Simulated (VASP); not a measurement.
Calculation: PBE GGA, VASP's PBE PAW potentials (set 64) (plane waves; VASP 6.6.1).

VASP ran on this input.

File POSCAR:
```
Al3Ni2
4.9181080
  0.4103802462  -0.7107995327   0.0000000000
  0.4103802462   0.7107995327   0.0000000000
  0.0000000000   0.0000000000   0.9999999906
Al Ni
3 2
Cartesian
  0.4103802462  -0.7107995327   0.0000000000
  0.4103802462   0.2369336514   0.6474911735
  0.4103802462  -0.2369336514   0.3525088171
  0.4103802462   0.2369336514   0.1467833487
  0.4103802462  -0.2369336514   0.8532166419
```

INCAR:
```
! general
SYSTEM   =  Al3Ni2
PREC     =  Accurate
ENCUT    =  400   ! plane-wave cut-off (eV)
LREAL    =  .FALSE.
LASPH    =  .TRUE.   ! aspherical one-centre terms
ICHARG   =  11   ! fixed density

! electronic loop
EDIFF    =  1E-6
NELM     =  100
ALGO     =  Normal   ! blocked Davidson
LMAXMIX  =  4

! smearing
ISMEAR   =  0
SIGMA    =  0.05

! functional
GGA      =  PE   ! PBE

! output
LWAVE    =  .FALSE.
LCHARG   =  .FALSE.
```

File KPOINTS:
```
k-points along high-symmetry lines
10
Line-mode
Reciprocal
  0.000000   0.000000   0.000000 ! GAMMA
  0.500000   0.000000   0.000000 ! M

  0.500000   0.000000   0.000000 ! M
  0.333333   0.333333   0.000000 ! K

  0.333333   0.333333   0.000000 ! K
  0.000000   0.000000   0.000000 ! GAMMA

  0.000000   0.000000   0.000000 ! GAMMA
  0.000000   0.000000   0.500000 ! A

  0.000000   0.000000   0.500000 ! A
  0.500000   0.000000   0.500000 ! L

  0.500000   0.000000   0.500000 ! L
  0.333333   0.333333   0.500000 ! H

  0.333333   0.333333   0.500000 ! H
  0.000000   0.000000   0.500000 ! A

  0.500000   0.000000   0.500000 ! L
  0.500000   0.000000   0.000000 ! M

  0.333333   0.333333   0.500000 ! H
  0.333333   0.333333   0.000000 ! K
```

POTCAR, in this order: Al Ni (PBE.64 set). Program: vasp_std. Read from the step before: CHGCAR.

Output of the run:

OUTCAR:
```
 ion  position               nearest neighbor table
   1  0.000  0.000  0.000-   4 2.44   5 2.44   5 2.44   4 2.44   5 2.44   4 2.44   2 2.90   3 2.90
                             3 2.90   2 2.90   2 2.90   3 2.90
   2  0.333  0.667  0.647-   4 2.46   4 2.46   5 2.54   5 2.54   5 2.54   3 2.75   3 2.75   3 2.75
                             1 2.90   1 2.90   1 2.90
   3  0.667  0.333  0.353-   5 2.46   5 2.46   4 2.54   4 2.54   4 2.54   2 2.75   2 2.75   2 2.75
                             1 2.90   1 2.90   1 2.90
   4  0.333  0.667  0.147-   1 2.44   1 2.44   1 2.44   2 2.46   2 2.46   3 2.54   3 2.54   3 2.54
                             5 2.74   5 2.74   5 2.74
   5  0.667  0.333  0.853-   1 2.44   1 2.44   1 2.44   3 2.46   3 2.46   2 2.54   2 2.54   2 2.54
                             4 2.74   4 2.74   4 2.74
  LATTYP: Found a hexagonal cell.
 ALAT       =     4.0365891521
 C/A-ratio  =     1.2183820965
 Subroutine PRICEL returns:
 Original cell was already a primitive cell.
 Subroutine GETGRP returns: Found 12 space group operations
The static configuration has the point symmetry D_3d.
The dynamic configuration has the point symmetry D_3d.
 Subroutine INISYM returns: Found 12 space group operations
   k-points           NKPTS =     90   k-points in BZ     NKDIM =     90   number of bands    NBANDS=     18
   number of dos      NEDOS =    301   number of ions     NIONS =      5
   total plane-waves  NPLWV =  25088
   dimension x,y,z NGX =    28 NGY =   28 NGZ =   32
   dimension x,y,z NGXF=    56 NGYF=   56 NGZF=   64
   ions per type =               3   2
   PREC   = accura    normal or accurate (medium, high low for compatibility)
   ISTART =      0    job   : 0-new  1-cont  2-samecut
   ICHARG =     11    charge: 1-file 2-atom 10-const
   ISPIN  =      1    spin polarized calculation?
   LNONCOLLINEAR =      F non collinear calculations
   LSORBIT =      F    spin-orbit coupling
   INIWAV =      1    electr: 0-lowe 1-rand  2-diag
   ENCUT  =  400.0 eV  29.40 Ry    5.42 a.u.   6.58  6.58  8.02*2*pi/ulx,y,z
   NELM   =    100;   NELMIN=  2; NELMDL= -5     # of ELM steps
   EDIFF  = 0.1E-05   stopping-criterion for ELM
   LREAL  =      F    real-space projection
   NLSPLINE    = F    spline interpolate recip. space projectors
   LMAXMIX     =    4 max onsite mixed and CHGCAR
   VOSKOWN=      0    Vosko Wilk Nusair interpolation
   EDIFFG = 0.1E-04   stopping-criterion for IOM
   NSW    =      0    number of steps for IOM
   NBLOCK =      1;   KBLOCK =      1    inner block; outer block
   IBRION =     -1    ionic relax: 0-MD 1-quasi-New 2-CG
   NFREE  =      0    steps in history (QN), initial steepest desc. (CG)
   ISIF   =      2    stress and relaxation
   ISYM   =      2    0-nonsym 1-usesym 2-fastsym
   TEIN   =    0.0    initial temperature
   TEBEG  =    0.0;   TEEND  =   0.0 temperature during run
   SMASS  =  -3.00    Nose mass-parameter (am)
   PSTRESS=    0.0 pullay stress
   NELECT =      29.0000    total number of electrons
   EFERMI =   0.00;   METHOD = LEGACY
   ISMEAR =     0;   SIGMA  =   0.05  broadening in eV -4-tet -1-fermi 0-gaus
   IALGO  =     38    algorithm
   LDIAG  =      T    sub-space diagonalisation (order eigenvalues)
   IMIX   =      4    mixing-type and parameters
     AMIX     =   0.40;   BMIX     =  1.00
     AMIX_MAG =   1.60;   BMIX_MAG =  1.00
     AMIN     =   0.10
   GGA     = PE    functional components
   VOSKOWN =     0    Vosko Wilk Nusair interpolation
   LHFCALC =     F    Hartree Fock is set to
   LHFONE  =     F    Hartree Fock one center treatment
   AEXX    =    0.0000 exact exchange contribution
   IVDW    =     0    specifies the selected vdW correction
   LEPSILON=     F    determine dielectric tensor
   LRPA    =     F    only Hartree local field effects (RPA)
  energy-cutoff  :      400.00
  volume of cell :       69.40
      direct lattice vectors                 reciprocal lattice vectors
     2.018294372 -3.495788868  0.000000000     0.247733932 -0.143029233  0.000000000
     2.018294372  3.495788868  0.000000000     0.247733932  0.143029233  0.000000000
     0.000000000  0.000000000  4.918107954     0.000000000  0.000000000  0.203330226
 k-point     1 :   0.0000 0.0000 0.0000  plane waves:    1265
...
```

File OSZICAR:
```
       N       E                     dE             d eps       ncg     rms          rms(c)
DAV:   1     0.117070678868E+03    0.11707E+03   -0.10470E+04  3240   0.134E+03
DAV:   2    -0.205041654856E+02   -0.13757E+03   -0.13378E+03  3246   0.287E+02
DAV:   3    -0.252593440954E+02   -0.47552E+01   -0.46503E+01  3910   0.667E+01
DAV:   4    -0.253581947931E+02   -0.98851E-01   -0.98675E-01  3872   0.856E+00
DAV:   5    -0.253612364458E+02   -0.30417E-02   -0.30407E-02  3922   0.155E+00
DAV:   6    -0.253614075117E+02   -0.17107E-03   -0.17106E-03  4604   0.318E-01
DAV:   7    -0.253614096303E+02   -0.21186E-05   -0.21177E-05  3890   0.283E-02
DAV:   8    -0.253614097768E+02   -0.14657E-06   -0.14639E-06  2684   0.538E-03
   1 F= -.25361410E+02 E0= -.25361065E+02  d E =-.689134E-03
```

**OUTCAR**
```
 val. band max:        8.7002416876   @ k =   0.3333   0.3333   0.2222

 cond. band min:       8.7500661327   @ k =   0.1111   0.1111   0.5000



 k-point     1 :       0.0000    0.0000    0.0000
  band No.  band energies     occupation
      1      -2.1023      2.00000
      2       3.1506      2.00000
      3       3.5046      2.00000
      4       4.8449      2.00000
      5       4.8449      2.00000
      6       5.4257      2.00000
      7       5.4258      2.00000
      8       6.2369      2.00000
      9       6.2369      2.00000
     10       6.6090      2.00000
     11       6.6841      2.00000
     12       6.6841      2.00000
     13       7.0300      2.00000
     14       9.5536      0.00000
     15       9.5536      0.00000
     16      11.3929      0.00000
     17      11.3929      0.00000
     18      12.5353      0.00000

 k-point     2 :       0.0556    0.0000    0.0000
  band No.  band energies     occupation
      1      -2.0642      2.00000
      2       3.1743      2.00000
      3       3.5198      2.00000
      4       4.8264      2.00000
      5       4.8593      2.00000
      6       5.4054      2.00000
      7       5.4335      2.00000
      8       6.2120      2.00000
      9       6.2286      2.00000
     10       6.6198      2.00000
     11       6.6506      2.00000
     12       6.6819      2.00000
     13       7.0488      2.00000
     14       9.2387      0.00000
     15       9.3775      0.00000
     16      11.2803      0.00000
     17      11.6116      0.00000
     18      12.8888      0.00000

 k-point     3 :       0.1111    0.0000    0.0000
  band No.  band energies     occupation
      1      -1.9503      2.00000
      2       3.2426      2.00000
      3       3.5604      2.00000
      4       4.7677      2.00000
      5       4.9026      2.00000
      6       5.3420      2.00000
      7       5.4561      2.00000
      8       6.1387      2.00000
      9       6.2061      2.00000
     10       6.5711      2.00000
...
```

The density is held fixed in this step, so its total energy and stress have no physical meaning.

The compound is Al3Ni2 in the sg164 structure. It was relaxed first. The run is not spin-polarised, so no magnetic state was tried. The electron count is odd and the run is not spin-polarised, which forces a metal.
